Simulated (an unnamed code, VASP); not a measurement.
# Cross-check of H4C3 (C wire along [100], 9 atoms a period, H-terminated) between VASP and the unnamed code, part 2 of 2

Wanted: the spread between two codes on one cell, functional and k mesh. The cell is taken from a series of runs on this material, whose earlier steps may have relaxed, scaled, displaced or heated it; both programs get it as it stands.

VASP 6.6.1 and the unnamed code.

So far: The structure; VASP: single point, PBE; the unnamed code: single point, PBE; Side by side.

## Step 5: unnamed code: single point, r2SCAN

Level of this step: the unnamed code beside VASP: Kohn-Sham DFT, plane waves, r2SCAN (unnamed code).

With cell and atoms fixed, the geometry can't cause a difference; cores, projectors, grids and the points listed under the comparison can.

The cell is taken from a series of runs on this material, whose earlier steps may have relaxed, scaled, displaced or heated it; both programs get it as it stands.

Input file input.yaml:

```yaml
crystal:
  lattice:
    - [11.663, 0.0, 0.0]
    - [0.0, 11.663, 0.0]
    - [0.0, 0.0, 3.7403267943]
  atoms:
    - { symbol: C, position: [0.42484416, 0.42484416, 0.993926402] }
    - { symbol: C, position: [0.575178527, 0.575178527, 0.993926402] }
    - { symbol: H, position: [0.36856532, 0.36856532, 0.150833432] }
    - { symbol: H, position: [0.631457367, 0.631457367, 0.150833432] }
    - { symbol: C, position: [0.500011344, 0.500011344, 0.25] }
    - { symbol: H, position: [0.36856532, 0.631457367, 0.349166568] }
    - { symbol: H, position: [0.631457367, 0.36856532, 0.349166568] }
    - { symbol: C, position: [0.42484416, 0.575178527, 0.506073598] }
    - { symbol: C, position: [0.575178527, 0.42484416, 0.506073598] }
    - { symbol: H, position: [0.292533703, 0.444677736, 0.591384297] }
    - { symbol: H, position: [0.444677736, 0.292533703, 0.591384297] }
    - { symbol: H, position: [0.555344951, 0.707488984, 0.591384297] }
    - { symbol: H, position: [0.707488984, 0.555344951, 0.591384297] }
    - { symbol: C, position: [0.349530161, 0.500011344, 0.75] }
    - { symbol: C, position: [0.500011344, 0.349530161, 0.75] }
    - { symbol: C, position: [0.500011344, 0.650492526, 0.75] }
    - { symbol: C, position: [0.650492526, 0.500011344, 0.75] }
    - { symbol: H, position: [0.292533703, 0.555344951, 0.908615703] }
    - { symbol: H, position: [0.444677736, 0.707488984, 0.908615703] }
    - { symbol: H, position: [0.555344951, 0.292533703, 0.908615703] }
    - { symbol: H, position: [0.707488984, 0.444677736, 0.908615703] }
kpoints:
  mp_grid: { grid: [1, 1, 17] }
  band_path: { path: ["Γ", Z], npoints: 90 }
scf:
  occupations: { method: fermi_dirac, width: 0.05 }
hamiltonian:
  xc: r2scan
  pseudopotentials: { kind: paw, paw: { folder: soft_1 } }
```

On the command line:

```bash
dft run input.yaml --threads 4 --pin off --max-ram 16384MiB --backend cpu --events-out ev --progress --plain --runs-dir out
```

Numbers of over 12 decimals in the logs are rounded to 6 here.

Output:

```text
[...]
Crystal: 21 atoms, lattice volume = 508.780 Å³
Basis set: ecut = 500 eV, 12957 PW (Γ), exchange–correlation on 360×360×120 points (64 copies of the dense FFT grid, shifted against one another)
Bands: 45, of which v1, the nominal top of the filled ones, is band 24 counted from 1 (23 counted from 0)
Symmetry: 8 space group operations
[...]
k-points: 9 of 17
[...]
--- Band table (eV; the first three rows and the last of 9) ---
  k-point 0: bands = [... 20 lower, -5.9268, -4.7603, -3.6688, -3.6688, 1.3093, 2.4100, 2.4402, 2.4402, ... 17 higher]
  k-point 1: bands = [... 20 lower, -5.9206, -4.7334, -3.7203, -3.7203, 1.3534, 2.4509, 2.4728, 2.4728, ... 17 higher]
  k-point 2: bands = [... 20 lower, -5.9024, -4.6631, -3.8689, -3.8689, 1.4818, 2.5693, 2.5693, 2.5705, ... 17 higher]
  k-point 8: bands = [... 20 lower, -5.5269, -5.3155, -5.3155, -4.7731, 3.5098, 4.0506, 4.2977, 4.3746, ... 17 higher]
[key lines of the parts left out:]
SCF converged after 9 iterations
Free energy (F): -2458.513093 eV
Fermi energy:    -1.164368 eV
```

Run time: 44 s. Hardware: 4 threads of AMD EPYC 7R13 (Zen 3), shared host; peak memory 2.6 GiB.

## Step 6: VASP: single point, r2SCAN

The same cell, functional, mesh and smearing now go to VASP, with its own data sets.

Input file INCAR:

```
SYSTEM = H4C3
PREC = Accurate
ENCUT = 580
EDIFF = 1E-06
NELM = 120
ISMEAR = -1
SIGMA = 0.05
LREAL = .FALSE.
ALGO = Normal
METAGGA = R2SCAN
LASPH = .TRUE.
NBANDS = 45
LORBIT = 11
LWAVE = .FALSE.
LCHARG = .FALSE.
ISIF = 2
GGA_COMPAT = .FALSE.
EFERMI = MIDGAP
LMIXTAU = .TRUE.
KPAR = 4
```

Input file POSCAR:

```
H4C3
1.0
   11.6630000000      0.0000000000      0.0000000000
    0.0000000000     11.6630000000      0.0000000000
    0.0000000000      0.0000000000      3.7403267943
C H
9 12
Direct
    0.4248441600      0.4248441600      0.9939264020
    0.5751785270      0.5751785270      0.9939264020
    0.5000113435      0.5000113435      0.2500000000
    0.4248441600      0.5751785270      0.5060735980
    0.5751785270      0.4248441600      0.5060735980
    0.3495301610      0.5000113435      0.7500000000
    0.5000113435      0.3495301610      0.7500000000
    0.5000113435      0.6504925260      0.7500000000
    0.6504925260      0.5000113435      0.7500000000
    0.3685653200      0.3685653200      0.1508334320
    0.6314573670      0.6314573670      0.1508334320
    0.3685653200      0.6314573670      0.3491665680
    0.6314573670      0.3685653200      0.3491665680
    0.2925337030      0.4446777360      0.5913842970
    0.4446777360      0.2925337030      0.5913842970
    0.5553449510      0.7074889840      0.5913842970
    0.7074889840      0.5553449510      0.5913842970
    0.2925337030      0.5553449510      0.9086157030
    0.4446777360      0.7074889840      0.9086157030
    0.5553449510      0.2925337030      0.9086157030
    0.7074889840      0.4446777360      0.9086157030
```

Input file KPOINTS:

```
Automatic mesh
0
Gamma
1 1 17
0 0 0
```

Potentials, in the order of the species: C and H (PBE family, release 64).

On the command line:

```bash
mpirun -np 4 vasp_std
```

Output:

```text
[banner, memory and clock lines left out]
running    4 mpi-ranks, on    1 nodes
[...]
[... a notice as in an earlier step ...]

|                                                                             |
|               ----> ADVICE to this user running VASP <----                  |
|                                                                             |
|     You enforced a specific xc type in the INCAR file but a different       |
|     [... a line on the potential file left out ...]
|     I HOPE YOU KNOW WHAT YOU ARE DOING!                                     |
|                                                                             |

 LDA part: xc-table for (None), standard interpolation
 POSCAR, INCAR and KPOINTS ok, starting setup
[...]
entering main loop
       N       E                     dE             d eps       ncg     rms          rms(c)
DAV:   1     0.323550392277E+03    0.32355E+03   -0.18079E+04   810   0.876E+02
DAV:   2    -0.926060567606E+02   -0.41616E+03   -0.38744E+03  1202   0.199E+02
DAV:   3    -0.151319414585E+03   -0.58713E+02   -0.58243E+02  1108   0.777E+01
DAV:   4    -0.153035073499E+03   -0.17157E+01   -0.17111E+01  1124   0.164E+01
[...]
DAV:  30    -0.133082370719E+03   -0.95722E-05   -0.45114E-06   850   0.146E-02    0.266E-04
DAV:  31    -0.133082372806E+03   -0.20875E-05   -0.12217E-06   701   0.922E-03    0.837E-05
DAV:  32    -0.133082372991E+03   -0.18430E-06   -0.45636E-07   614   0.514E-03
   1 F= -.13308237E+03 E0= -.13308237E+03  d E =-.573679E-22
```

Parts of OUTCAR (step 6):

```text
  Total       -1.8796234     -1.8796234     -2.1870227      0.0000000     -0.0000000      0.0000000
  in kB       -5.9190407     -5.9190407     -6.8870586      0.0000000     -0.0000000      0.0000000
  external PRESSURE =      -6.2417133 kB  Pullay stress =       0.0000000 kB

 POSITION                                       TOTAL-FORCE (eV/Angst)
 -----------------------------------------------------------------------------------
      4.95496      4.95496      3.71761        -0.059525     -0.059525      0.074848
      6.70831      6.70831      3.71761         0.059525      0.059525      0.074848
      5.83163      5.83163      0.93508         0.000000      0.000000     -0.000000
      4.95496      6.70831      1.89288        -0.059525      0.059525     -0.074848
      6.70831      4.95496      1.89288         0.059525     -0.059525     -0.074848
      4.07657      5.83163      2.80525        -0.098263      0.000000     -0.000000
      5.83163      4.07657      2.80525        -0.000000     -0.098263     -0.000000
      5.83163      7.58669      2.80525         0.000000      0.098263     -0.000000
      7.58669      5.83163      2.80525         0.098263      0.000000     -0.000000
      4.29858      4.29858      0.56417         0.110079      0.110079     -0.098393
      7.36469      7.36469      0.56417        -0.110079     -0.110079     -0.098393
      4.29858      7.36469      1.30600         0.110079     -0.110079      0.098393
      7.36469      4.29858      1.30600        -0.110079      0.110079      0.098393
      3.41182      5.18628      2.21197         0.123322      0.096439      0.085920
[...]
-----------------------------------------------------------------------------------
    total drift:                               -0.000001     -0.000001      0.000000

  FREE ENERGIE OF THE ION-ELECTRON SYSTEM (eV)
  ---------------------------------------------------
  free  energy   TOTEN  =      -133.0823729908 eV

  energy  without entropy=     -133.0823729908  energy(sigma->0) =     -133.08237299

[... 3 further parts left out ...]
[key lines of the parts left out:]
E-fermi :  -1.5878
```

## Step 7: Side by side

What differs besides the data sets and the points named for the pairs above, as far as they apply: VASP keeps PBE cores, the unnamed code makes them for the functional; the cutoff is 500 eV in the unnamed code and 580 eV in VASP. Total energies have different zeros and are not compared.

Compared:

| quantity | unnamed code | VASP | difference |
| --- | --- | --- | --- |
| gap on the k mesh (eV) | 4.978 | 4.999 | -0.021 |

A gap on the mesh is an upper bound, since the band edges may lie between its points.

## Step 8: What came out

```yaml
difference_in_gap_on_the_k_mesh_single_point_pbe: -0.0013 eV
difference_in_gap_on_the_k_mesh_single_point_r2scan: -0.021 eV
```

What this shows: The difference in gap on the k mesh is -0.021 eV (single point, r2SCAN), within the 0.08 eV picked in this series as the mark of a large difference. How closely two codes agree says nothing of how well the functional describes the real material.

[Lines on the potential files, build, host, timing and source positions are cut from VASP's logs without a mark.]

[Logs are printed without paths, hosts, clocks, repeated set-up lines and the standing remarks that a program may print on its own settings, such as how far it seeks lower states.]

[Hosts, paths, dates, database ids (printed as entryN), source tags and the programs' standing remarks are cut or masked in the printed files.]

[VASP runs that did not converge can be left out without a line of their own.]
